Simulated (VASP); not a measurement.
Given:

```
ZnS
1.0
    1.89175    -3.27660     0.00000
    1.89175     3.27660     0.00000
    0.00000     0.00000     6.19996
Zn S
2 2
Direct
  0.66667   0.33333   0.50018
  0.33333   0.66667   0.00018
  0.66667   0.33333   0.87482
  0.33333   0.66667   0.37482
```

All values below come from PBEsol GGA, VASP's PBE PAW potentials (set 64) (plane waves; VASP 6.6.1). Run with 480 eV cut-off, 6×6×4 Γ-centred mesh, Gaussian smearing of 0.050 eV, potentials Zn S.

Each relaxation starts from this cell; other phases were not tried.

Problem. The cell is relaxed at 15 GPa. What happens?

Solution. The volume per atom goes from 19.22 to 16.75 Å³ (-12.8 %), and the cell becomes a = b = 3.604 Å, c = 5.958 Å, α = β = 90.00°, γ = 120.00°, space group P6_3mc. The gap on the mesh goes from 2.17 to 2.77 eV.

Problem. The cell is relaxed at 20 GPa. What happens?

Solution. The volume per atom goes from 19.22 to 16.20 Å³ (-15.7 %), and the cell becomes a = b = 3.559 Å, c = 5.906 Å, α = β = 90.00°, γ = 120.00°, space group P6_3mc. The gap on the mesh goes from 2.17 to 2.92 eV.

Failed runs are left out, and for metals the shear rows, which the mesh's noise covers.

The compound is ZnS in the wurtzite structure, the high-temperature form.
